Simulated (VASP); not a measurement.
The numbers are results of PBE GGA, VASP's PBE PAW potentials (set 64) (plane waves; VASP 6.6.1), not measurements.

The input files of a VASP run:

### KPOINTS
```
Automatic mesh
0
Gamma
4 7 1
0 0 0
```

INCAR:
```
# general
SYSTEM=SiC(100) slab
PREC  =Normal
ENCUT =450   # plane-wave cut-off (eV)
LREAL =Auto
LASPH =.TRUE.   # aspherical one-centre terms

# electronic loop
EDIFF =1E-6
NELM  =100   # most electronic steps
NELMIN=4
ALGO  =Normal

# smearing
ISMEAR=0   # Gaussian
SIGMA =0.05

# functional
GGA   =PE

# output
LWAVE =.FALSE.
LCHARG=.FALSE.
LORBIT=11   # lm-projected
LVHAR =.TRUE.

# other
LDIPOL=.TRUE.
IDIPOL=3
DIPOL =0.5 0.5 0.5
```

### POSCAR
```
SiC(100) slab
1
    5.0757650900     0.0000000000     0.0000000000
    0.0000000000     3.0910909860     0.0000000000
    0.0000000000     0.0000000000    31.1157939943
Si C
12 12
Direct
  0.0223997071   0.0000000000   0.7213283196
  0.4892941630   0.5000000000   0.7030632669
  0.0039846989   0.5000000000   0.6428936843
  0.4988002538   0.0000000000   0.6149636142
  0.0016961753   0.0000000000   0.5573419705
  0.5006727058   0.5000000000   0.5286601365
  0.0006727058   0.5000000000   0.4713398635
  0.5016961753   0.0000000000   0.4426580295
  0.9988002538   0.0000000000   0.3850363858
  0.5039846989   0.5000000000   0.3571063157
  0.9892941630   0.5000000000   0.2969367331
  0.5223997071   0.0000000000   0.2786716804
  0.3632256815   0.0000000000   0.7266664801
  0.8633885338   0.5000000000   0.7020151761
  0.3773289091   0.5000000000   0.6433186518
  0.8756841908   0.0000000000   0.6150025688
  0.3769780461   0.0000000000   0.5572142909
  0.8765469348   0.5000000000   0.5288397258
  0.3765469348   0.5000000000   0.4711602742
  0.8769780461   0.0000000000   0.4427857091
  0.3756841908   0.0000000000   0.3849974312
  0.8773289091   0.5000000000   0.3566813482
  0.3633885338   0.5000000000   0.2979848239
  0.8632256815   0.0000000000   0.2733335199
```

POTCAR, in this order: Si C (PBE.64 set). Program: vasp_std. Read from the step before: WAVECAR.

The resulting files:

File OSZICAR:
```
       N       E                     dE             d eps       ncg     rms          rms(c)
DAV:   1    -0.176086999076E+03   -0.17609E+03   -0.90078E-06  1792   0.188E-02    0.293E-03
DAV:   2    -0.176086999136E+03   -0.60258E-07   -0.49874E-06  1584   0.940E-03    0.283E-03
DAV:   3    -0.176086999029E+03    0.10742E-06   -0.31221E-07   913   0.312E-03    0.227E-03
DAV:   4    -0.176086998903E+03    0.12556E-06   -0.42058E-07  1126   0.472E-03
   1 F= -.17608700E+03 E0= -.17608700E+03  d E =-.591175E-14
```

OUTCAR:
```
------------------------ aborting loop because EDIFF is reached ----------------------------------------
  FORCE on cell =-STRESS in cart. coord.  units (eV):
  Direction    XX          YY          ZZ          XY          YZ          ZX
  --------------------------------------------------------------------------------------
  Total        2.6669523      4.5256524     -0.5844377      0.0000000      0.0000000      0.0000000
  in kB        8.7524903     14.8524325     -1.9180267      0.0000000      0.0000000      0.0000000
  external PRESSURE =       7.2289654 kB  Pullay stress =       0.0000000 kB
  volume of cell :      488.20
      direct lattice vectors                 reciprocal lattice vectors
     5.075765090  0.000000000  0.000000000     0.197014634  0.000000000  0.000000000
     0.000000000  3.091090986  0.000000000     0.000000000  0.323510374  0.000000000
     0.000000000  0.000000000 31.115793994     0.000000000  0.000000000  0.032138020
 POSITION                                       TOTAL-FORCE (eV/Angst)
 -----------------------------------------------------------------------------------
      0.11370      0.00000     22.44470        -0.007499      0.000000      0.012564
      2.48354      1.54555     21.87637         0.022223      0.000000      0.000660
      0.02023      1.54555     20.00415         0.000965      0.000000     -0.009497
      2.53179      0.00000     19.13508        -0.003090      0.000000     -0.007461
      0.00861      0.00000     17.34214        -0.012016      0.000000      0.011889
      2.54130      1.54555     16.44968         0.000662      0.000000     -0.005252
      0.00341      1.54555     14.66611         0.000662      0.000000      0.005252
      2.54649      0.00000     13.77366        -0.012016      0.000000     -0.011889
      5.06968      0.00000     11.98071        -0.003090      0.000000      0.007461
      2.55811      1.54555     11.11165         0.000965      0.000000      0.009497
      5.02142      1.54555      9.23942         0.022223      0.000000     -0.000660
      2.65158      0.00000      8.67109        -0.007499      0.000000     -0.012564
      1.84365      0.00000     22.61080        -0.012388      0.000000     -0.020811
      4.38236      1.54555     21.84376         0.006074      0.000000     -0.010129
      1.91523      1.54555     20.01737         0.008886      0.000000      0.001491
      4.44477      0.00000     19.13629        -0.004641      0.000000     -0.006567
      1.91345      0.00000     17.33817        -0.009972      0.000000     -0.001058
      4.44915      1.54555     16.45527         0.010796      0.000000      0.008795
      1.91126      1.54555     14.66053         0.010796      0.000000     -0.008795
      4.45133      0.00000     13.77763        -0.009972      0.000000      0.001058
      1.90688      0.00000     11.97950        -0.004641      0.000000      0.006567
      4.45312      1.54555     11.09842         0.008886      0.000000     -0.001491
      1.84447      1.54555      9.27203         0.006074      0.000000      0.010129
      4.38153      0.00000      8.50499        -0.012388      0.000000      0.020811
 -----------------------------------------------------------------------------------
    total drift:                                0.012927      0.000000      0.000008
  FREE ENERGIE OF THE ION-ELECTRON SYSTEM (eV)
  ---------------------------------------------------
  free  energy   TOTEN  =      -176.0869989032 eV

  energy  without entropy=     -176.0869989032  energy(sigma->0) =     -176.08699890

 total charge

# of ion       s       p       d       tot
------------------------------------------
    1        0.747   0.978   0.000   1.725
    2        0.706   0.967   0.000   1.673
    3        0.710   0.940   0.000   1.650
    4        0.709   0.960   0.000   1.669
    5        0.707   0.954   0.000   1.661
    6        0.708   0.956   0.000   1.664
    7        0.708   0.956   0.000   1.664
    8        0.707   0.954   0.000   1.661
    9        0.709   0.960   0.000   1.669
   10        0.710   0.940   0.000   1.650
   11        0.706   0.967   0.000   1.673
   12        0.747   0.978   0.000   1.725
   13        0.860   1.670   0.000   2.530
   14        0.847   1.684   0.000   2.532
   15        0.841   1.688   0.000   2.529
   16        0.839   1.690   0.000   2.529
   17        0.838   1.697   0.000   2.535
   18        0.838   1.696   0.000   2.534
   19        0.838   1.696   0.000   2.534
   20        0.838   1.697   0.000   2.535
   21        0.839   1.690   0.000   2.529
   22        0.841   1.688   0.000   2.529
   23        0.847   1.684   0.000   2.532
   24        0.860   1.670   0.000   2.530
--------------------------------------------------
tot         18.701  31.760   0.000  50.461
```
(Selected blocks of OUTCAR.)

At this cut-off the stress carries a Pulay error, which pulls relaxed volumes low.

The cell is a thin slab with vacuum, built from SiC (wurtzite, the rare 2H polytype): (100) face.
